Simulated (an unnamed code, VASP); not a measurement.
BaMg2Tl2 in VASP and in the unnamed code

```
CELL_PARAMETERS angstrom
2.35062 4.07139 0.00000
-2.35062 4.07139 0.00000
0.00000 0.00000 8.81316
ATOMIC_POSITIONS crystal
Tl 0.33333 0.33333 0.26330
Tl 0.66667 0.66667 0.73670
Mg 0.33333 0.33333 0.60956
Mg 0.66667 0.66667 0.39044
Ba 0.00000 0.00000 0.00000
```

The cell was built by a generator and needn't be a form met in nature.

Alike in both runs: functional r2SCAN; k mesh 4 × 4 × 3; occupations fermi-dirac, width 0.0816 eV; no spin polarisation.

The unnamed code relaxed the structure, and its values are those at the end. VASP's run is a single point on that final structure, the one shown.

|  | VASP | unnamed code |
| --- | --- | --- |
| version | VASP 6.6.1 | unnamed code |
| potentials or method | VASP PAW PBE potentials, release 64 (Tl_d, Mg, Ba_sv) | PAW plane waves |
| plane-wave cutoff (eV) | 520 | 500 |
| valence electrons in the cell | 40 | 56 |

The unnamed code gave:

- gap on the k mesh at the Fermi level (eV): none
- pressure (GPa): 0.0
- rms of the force components (eV/Å): 0.003

Task: Estimate VASP's values.

Result: gap on the k mesh at the Fermi level (eV): none; pressure (GPa): 0.0; rms of the force components (eV/Å): 0.016.

A gap of «none» marks a metal or a gap that the smearing closes. The two sets of potentials don't hold the same shells in valence. The unnamed code warned: «structure_snapped_to_symmetry».

Caveats: the k mesh is coarse (spacing up to 0.39 Å⁻¹), so the values aren't converged; the PAW data sets were made with another functional, which shifts forces and pressure a little (VASP). Spin-orbit coupling is left out, which matters for the levels of Ba, Tl.

How long it took:

- unnamed code: 51 s of wall time on 1 thread of an Intel Xeon Platinum 8559C (Emerald Rapids), started by `dft run input.yaml --threads 1 --pin off --max-ram 2560MiB --backend cpu --events-out ev --progress --plain --runs-dir out`.

Each run was timed once on a host shared with other jobs, which can slow it. The unnamed code's time covers its whole relaxation, of 9 steps. The unnamed code was a development build. These times show the scale of the cost.
